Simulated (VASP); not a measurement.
Calculation: r2SCAN meta-GGA, VASP's PBE PAW potentials (set 64) (plane waves; VASP).

A VASP calculation is set up with these files.

INCAR:
```
ALGO = Normal
EDIFF = 1E-7
ENCUT = 400
ISIF = 2
ISMEAR = -5
LASPH = T
LCHARG = F
LEFG = T
LMIXTAU = T
LORBIT = 11
LREAL = F
LWAVE = F
METAGGA = R2SCAN
NEDOS = 601
NELM = 100
PREC = Accurate
SYSTEM = CaCl2
```

KPOINTS_OPT:
```
k-points along high-symmetry lines
5
Line-mode
Reciprocal
  0.000000   0.000000   0.000000 ! GAMMA
  0.000000   0.500000   0.000000 ! X

  0.000000   0.500000   0.000000 ! X
  0.000000   0.500000   0.500000 ! S

  0.000000   0.500000   0.500000 ! S
  0.000000   0.000000   0.500000 ! Y

  0.000000   0.000000   0.500000 ! Y
  0.000000   0.000000   0.000000 ! GAMMA

  0.000000   0.000000   0.000000 ! GAMMA
  0.500000   0.000000   0.000000 ! Z

  0.500000   0.000000   0.000000 ! Z
  0.500000   0.500000   0.000000 ! U

  0.500000   0.500000   0.000000 ! U
  0.500000   0.500000   0.500000 ! R

  0.500000   0.500000   0.500000 ! R
  0.500000   0.000000   0.500000 ! T

  0.500000   0.000000   0.500000 ! T
  0.500000   0.000000   0.000000 ! Z

  0.000000   0.500000   0.000000 ! X
  0.500000   0.500000   0.000000 ! U

  0.000000   0.000000   0.500000 ! Y
  0.500000   0.000000   0.500000 ! T

  0.000000   0.500000   0.500000 ! S
  0.500000   0.500000   0.500000 ! R
```

POSCAR:
```
CaCl2
1
    4.1616306900     0.0000000000     0.0000000000
    0.0000000000     6.2700268943     0.0000000000
    0.0000000000     0.0000000000     6.4969586217
Ca Cl
2 4
Direct
  0.0000000000   0.0000000000   0.0000000000
  0.5000000000   0.5000000000   0.5000000000
  0.0000000000   0.2770637264   0.3275391814
  0.5000000000   0.7770637264   0.1724608186
  0.5000000000   0.2229362736   0.8275391814
  0.0000000000   0.7229362736   0.6724608186
```

**KPOINTS**
```
Regular mesh
0
Gamma
 6 4 4
```

POTCAR, in this order: Ca_sv Cl (PBE.64 set). Program: vasp_std.

What VASP printed:

**OUTCAR**
```
 ion  position               nearest neighbor table
   1  0.000  0.000  0.000-   4 2.75   5 2.75   4 2.75   5 2.75   3 2.75   6 2.75
   2  0.500  0.500  0.500-   3 2.75   6 2.75   3 2.75   6 2.75   5 2.75   4 2.75
   3  0.000  0.277  0.328-   2 2.75   2 2.75   1 2.75
   4  0.500  0.777  0.172-   1 2.75   1 2.75   2 2.75
   5  0.500  0.223  0.828-   1 2.75   1 2.75   2 2.75
   6  0.000  0.723  0.672-   2 2.75   2 2.75   1 2.75
  LATTYP: Found a simple orthorhombic cell.
 ALAT       =     4.1616306900
 B/A-ratio  =     1.5066274164
 C/A-ratio  =     1.5611569372
 Subroutine PRICEL returns:
 Original cell was already a primitive cell.
 Subroutine GETGRP returns: Found  8 space group operations
The static configuration has the point symmetry C_2h.
 The point group associated with its full space group is D_2h.
The dynamic configuration has the point symmetry C_2h.
 Subroutine INISYM returns: Found  8 space group operations
 Subroutine IBZKPT returns following result:
 Found     36 irreducible k-points:

 Following reciprocal coordinates:
            Coordinates               Weight
  0.000000  0.000000  0.000000      1.000000
  0.166667  0.000000  0.000000      2.000000
  0.333333  0.000000  0.000000      2.000000
  0.500000  0.000000  0.000000      1.000000
  0.000000  0.250000  0.000000      2.000000
  0.166667  0.250000  0.000000      4.000000
  0.333333  0.250000  0.000000      4.000000
  0.500000  0.250000  0.000000      2.000000
  0.000000  0.500000  0.000000      1.000000
  0.166667  0.500000  0.000000      2.000000
  0.333333  0.500000  0.000000      2.000000
  0.500000  0.500000  0.000000      1.000000
  0.000000  0.000000  0.250000      2.000000
  0.166667  0.000000  0.250000      4.000000
  0.333333  0.000000  0.250000      4.000000
  0.500000  0.000000  0.250000      2.000000
  0.000000  0.250000  0.250000      4.000000
  0.166667  0.250000  0.250000      8.000000
  0.333333  0.250000  0.250000      8.000000
  0.500000  0.250000  0.250000      4.000000
  0.000000  0.500000  0.250000      2.000000
  0.166667  0.500000  0.250000      4.000000
  0.333333  0.500000  0.250000      4.000000
  0.500000  0.500000  0.250000      2.000000
  0.000000  0.000000  0.500000      1.000000
  0.166667  0.000000  0.500000      2.000000
  0.333333  0.000000  0.500000      2.000000
  0.500000  0.000000  0.500000      1.000000
  0.000000  0.250000  0.500000      2.000000
  0.166667  0.250000  0.500000      4.000000
  0.333333  0.250000  0.500000      4.000000
  0.500000  0.250000  0.500000      2.000000
  0.000000  0.500000  0.500000      1.000000
  0.166667  0.500000  0.500000      2.000000
  0.333333  0.500000  0.500000      2.000000
  0.500000  0.500000  0.500000      1.000000
   k-points           NKPTS =     36   k-points in BZ     NKDIM =     36   number of bands    NBANDS=     28
   number of dos      NEDOS =    601   number of ions     NIONS =      6
   total plane-waves  NPLWV =  49392
   dimension x,y,z NGX =    28 NGY =   42 NGZ =   42
   dimension x,y,z NGXF=    56 NGYF=   84 NGZF=   84
   ions per type =               2   4
   PREC   = accura    normal or accurate (medium, high low for compatibility)
   ISTART =      0    job   : 0-new  1-cont  2-samecut
   ICHARG =      2    charge: 1-file 2-atom 10-const
   ISPIN  =      1    spin polarized calculation?
   LNONCOLLINEAR =      F non collinear calculations
   LSORBIT =      F    spin-orbit coupling
   INIWAV =      1    electr: 0-lowe 1-rand  2-diag
   ENCUT  =  400.0 eV  29.40 Ry    5.42 a.u.   6.79 10.22 10.59*2*pi/ulx,y,z
   NELM   =    100;   NELMIN=  2; NELMDL= -5     # of ELM steps
   EDIFF  = 0.1E-06   stopping-criterion for ELM
...
```

OSZICAR:
```
       N       E                     dE             d eps       ncg     rms          rms(c)
DAV:   1     0.371715297752E+03    0.37172E+03   -0.20123E+04  2048   0.130E+03
DAV:   2    -0.314394084703E+02   -0.40315E+03   -0.39587E+03  2752   0.351E+02
DAV:   3    -0.638182011492E+02   -0.32379E+02   -0.32288E+02  2892   0.961E+01
DAV:   4    -0.653695962230E+02   -0.15514E+01   -0.15490E+01  3216   0.194E+01
DAV:   5    -0.654406746339E+02   -0.71078E-01   -0.71062E-01  3064   0.292E+00    0.633E+00
DAV:   6    -0.588677299757E+02    0.65729E+01   -0.43801E+00  2952   0.154E+01    0.627E+00
DAV:   7    -0.530798615462E+02    0.57879E+01   -0.14573E+00  2268   0.772E+00    0.252E+00
DAV:   8    -0.531218477078E+02   -0.41986E-01   -0.82131E-01  2320   0.455E+00    0.631E-01
DAV:   9    -0.540032682019E+02   -0.88142E+00   -0.64244E-01  2060   0.630E+00    0.123E+00
DAV:  10    -0.538154223570E+02    0.18785E+00   -0.51711E-02  2820   0.204E+00    0.133E+00
DAV:  11    -0.541101485141E+02   -0.29473E+00   -0.72715E-02  2204   0.266E+00    0.123E+00
DAV:  12    -0.544590613467E+02   -0.34891E+00   -0.10736E-01  2112   0.277E+00    0.620E-01
DAV:  13    -0.545027869426E+02   -0.43726E-01   -0.12025E-01  2088   0.281E+00    0.311E-01
DAV:  14    -0.545172586698E+02   -0.14472E-01   -0.64341E-03  2880   0.684E-01    0.270E-01
DAV:  15    -0.545149396670E+02    0.23190E-02   -0.36758E-03  2240   0.532E-01    0.239E-01
DAV:  16    -0.545401119791E+02   -0.25172E-01   -0.12417E-02  2136   0.729E-01    0.202E-01
DAV:  17    -0.545427565873E+02   -0.26446E-02   -0.13629E-03  2280   0.311E-01    0.170E-01
DAV:  18    -0.545426511522E+02    0.10544E-03   -0.73074E-04  2240   0.193E-01    0.648E-02
DAV:  19    -0.545433710434E+02   -0.71989E-03   -0.27923E-04  2240   0.127E-01    0.419E-02
DAV:  20    -0.545434916181E+02   -0.12057E-03   -0.13980E-04  2212   0.106E-01    0.231E-02
DAV:  21    -0.545437353726E+02   -0.24375E-03   -0.15787E-04  2192   0.108E-01    0.150E-02
DAV:  22    -0.545437832223E+02   -0.47850E-04   -0.19233E-05  2312   0.398E-02    0.105E-02
DAV:  23    -0.545437895241E+02   -0.63018E-05   -0.29214E-06  2680   0.138E-02    0.602E-03
DAV:  24    -0.545437944612E+02   -0.49371E-05   -0.26629E-06  2244   0.160E-02    0.366E-03
DAV:  25    -0.545437948913E+02   -0.43003E-06   -0.66620E-07  2112   0.528E-03    0.200E-03
DAV:  26    -0.545437947366E+02    0.15463E-06   -0.18117E-07  1432   0.393E-03    0.168E-03
DAV:  27    -0.545437946175E+02    0.11913E-06   -0.82418E-08  1368   0.250E-03    0.127E-03
DAV:  28    -0.545437945196E+02    0.97853E-07   -0.41910E-08  1328   0.116E-03
   1 F= -.54543795E+02 E0= -.54543795E+02  d E =0.000000E+00
       N       E                     dE             ncg
       N       E                     dE             ncg
```

OUTCAR:
```
------------------------ aborting loop because EDIFF is reached ----------------------------------------
  FORCE on cell =-STRESS in cart. coord.  units (eV):
  Direction    XX          YY          ZZ          XY          YZ          ZX
  --------------------------------------------------------------------------------------
  Total        0.0027458     -0.0010145     -0.0282528      0.0000000      0.0000000      0.0000000
  in kB        0.0259499     -0.0095877     -0.2670105      0.0000000      0.0000000      0.0000000
  external PRESSURE =      -0.0835494 kB  Pullay stress =       0.0000000 kB
  volume of cell :      169.53
      direct lattice vectors                 reciprocal lattice vectors
     4.161630690  0.000000000  0.000000000     0.240290423  0.000000000  0.000000000
     0.000000000  6.270026894  0.000000000     0.000000000  0.159488949  0.000000000
     0.000000000  0.000000000  6.496958622     0.000000000  0.000000000  0.153918173
 POSITION                                       TOTAL-FORCE (eV/Angst)
 -----------------------------------------------------------------------------------
      0.00000      0.00000      0.00000         0.000000     -0.000000      0.000000
      2.08082      3.13501      3.24848         0.000000     -0.000000      0.000000
      0.00000      1.73720      2.12801         0.000000     -0.004533      0.007447
      2.08082      4.87221      1.12047         0.000000     -0.004533     -0.007447
      2.08082      1.39782      5.37649         0.000000      0.004533      0.007447
      0.00000      4.53283      4.36895         0.000000      0.004533     -0.007447
 -----------------------------------------------------------------------------------
    total drift:                                0.000000      0.000000      0.000000
  FREE ENERGIE OF THE ION-ELECTRON SYSTEM (eV)
  ---------------------------------------------------
  free  energy   TOTEN  =       -54.5437945196 eV

  energy  without entropy=      -54.5437945196  energy(sigma->0) =      -54.54379452

 total charge

# of ion       s       p       d       tot
------------------------------------------
    1        2.021   5.857   0.187   8.066
    2        2.021   5.857   0.187   8.066
    3        1.597   3.617   0.000   5.214
    4        1.597   3.617   0.000   5.214
    5        1.597   3.617   0.000   5.214
    6        1.597   3.617   0.000   5.214
--------------------------------------------------
tot         10.430  26.183   0.374  36.988
```
(Selected blocks of OUTCAR.)

The compound is CaCl2 in the sg58 structure. It was relaxed first.
